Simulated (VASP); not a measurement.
A run of VASP 6.6.1 is set up as follows.

The input INCAR:

```
  ALGO = Fast
  EDIFF = 1E-4
  EDIFFG = -0.08
  ENCUT = 520
  GGA = PE
  IBRION = 2
  ISIF = 3
  ISMEAR = 0
  LASPH = T
  LCHARG = F
  LREAL = F
  LWAVE = F
  NELM = 60
  NSW = 24
  PREC = Normal
  SIGMA = 0.15
```

The input KPOINTS:

```
k-points
0
Gamma
  4 4 4
```

The input POSCAR:

```
Mg2CdO3
1.0
    2.2786693300     -4.8990110300      0.0000000000
    2.2786693300      4.8990110300      0.0000000000
    0.0000000000      0.0000000000      3.5762775900
Mg Cd O
2 1 3
Direct
    0.3405000000      0.6595000000      0.5000000000
    0.6595000000      0.3405000000      0.5000000000
    0.0000000000      0.0000000000      0.0000000000
    0.5000000000      0.5000000000      0.0000000000
    0.1431000100      0.8568999900      0.5000000000
    0.8568999900      0.1431000100      0.5000000000
```

Potentials or basis: VASP PAW PBE potentials, release 64 (Mg, Cd, O).

Command:

```bash
$ cat potpaw_PBE.64/Mg/POTCAR potpaw_PBE.64/Cd/POTCAR potpaw_PBE.64/O/POTCAR > POTCAR
$ mpirun -np 1 vasp_std > vasp.out
```

Task: Estimate the relaxed volume.

Result: 12.56 Å³/atom.

Task: What does it give for the relaxed cell?

Result: a = 5.482 Å, b = 5.482 Å, c = 3.395 Å, α = 90.00°, β = 90.00°, γ = 132.37°.

Stress tensor (GPa, compression positive):
```
 0.53  0.00  0.00
 0.00  0.36  0.00
 0.00  0.00 -0.29
```

Caveat: the k mesh is coarse (spacing up to 0.44 Å⁻¹), so the values aren't converged.

The PBE cell relaxation behind this (6 atoms in its input) took 83 s of wall time on one MPI rank of Intel Xeon Platinum 8259CL (Skylake/Cascade Lake). The host was shared with other jobs, which can slow a run.
